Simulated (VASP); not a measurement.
Enthalpies of PbO started in several structure types, each of which keeps its space group, in meV/atom over the zinc blende form. Computed with PBEsol GGA, VASP's PBE PAW potentials (set 64) (plane waves; VASP 6.6.1). All three forms are hypothetical for PbO: its known layered forms, litharge and massicot, are not among them.

| P (GPa) | NiAs type | CsCl type | zinc blende |
|---|---|---|---|
| 0 | 21 | 218 | 0 |
| 5 | -101 | 45 | 0 |
| 10 | -210 | -110 | 0 |
| 20 | -405 | -382 | 0 |
| 30 | -576 | -619 | 0 |
| 45 | -807 | -930 | 0 |

Which of these forms is lowest in enthalpy at each pressure?

The zinc blende form is lowest at zero pressure; NiAs type takes over from zinc blende near 1 GPa; CsCl type takes over from NiAs type near 24 GPa (by linear interpolation, static lattice, among these forms alone).

Structures that changed their space group on the way, and pressures that one of them lacks, are left out.
